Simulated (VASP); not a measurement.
VASP runs on Te2Pt (space group P-3m1) share one base input (PBE GGA, plane waves, VASP's PBE PAW potentials (set 64)) and change the settings named in each case.

File KPOINTS:
```
Automatic mesh
0
Gamma
8 8 5
0 0 0
```

POSCAR:
```
Te2Pt
4.046970
  1.0000000000   0.0000000000   0.0000000000
 -0.5000000000   0.8660254462   0.0000000000
  0.0000000000   0.0000000000   1.3537140132
Te Pt
2 1
Cart
  0.5000005000   0.2886748601   1.0164497040
 -0.0000005000   0.5773505861   0.3372643092
  0.0000000000   0.0000000000   0.0000000000
```

**INCAR**
```
ALGO = Normal
EDIFF = 1E-6
ENCUT = 300
GGA = PE
ISIF = 2
ISMEAR = -1
LASPH = .True.
LCHARG = .False.
LMAXMIX = 6
LREAL = .False.
LWAVE = .False.
NELM = 100
PREC = Accurate
SIGMA = 0.1
SYSTEM = Te2Pt
```

POTCAR, in this order: Te Pt (PBE.64 set). Program: vasp_std.

```
change                                                                                                                          E(σ→0) (eV/atom)  pressure (GPa)  −TS (eV)
------------------------------------------------------------------------------------------------------------------------------  ----------------  --------------  --------
base run                                                                                                                                 -4.5225            1.47   -0.0402
GGA = PS                                                                                                                                 -5.0739             ___   -0.0407
GGA_COMPAT = .FALSE., LNONCOLLINEAR = .TRUE., LSORBIT = .TRUE., MAGMOM = 0.0 0.0 0.0 0.0 0.0 0.0 0.0 0.0 0.0, program vasp_ncl           -4.7005             ___       ___
KPOINTS 3×3×2 Γ-centred mesh                                                                                                             -4.5330            1.69   -0.0407
```

### Question
Some entries are withheld; supply them.

### Answer

- GGA_COMPAT = .FALSE., LNONCOLLINEAR = .TRUE., LSORBIT = .TRUE., MAGMOM = 0.0 0.0 0.0 0.0 0.0 0.0 0.0 0.0 0.0, program vasp_ncl, pressure (GPa): 1.68
- GGA_COMPAT = .FALSE., LNONCOLLINEAR = .TRUE., LSORBIT = .TRUE., MAGMOM = 0.0 0.0 0.0 0.0 0.0 0.0 0.0 0.0 0.0, program vasp_ncl, −TS (eV): -0.0431
- GGA = PS, pressure (GPa): -2.51

Energies of different potentials or functionals have different zeros.  Unless said otherwise, spin-orbit coupling is left out, though it shifts the bands of the heavy elements here. At 300 eV the pressure can carry a Pulay error.

Left out are runs that ran out of time, are held back, or changed the cell or the kind of run, fixed moments of cells without a moment, rows past the twelfth, gaps on odd meshes, pressures of charged cells and columns that move by less than the noise.

The structure comes from a computed database's Te2Pt entry; how it stands against other phases isn't given here. The cell was not relaxed at this level.
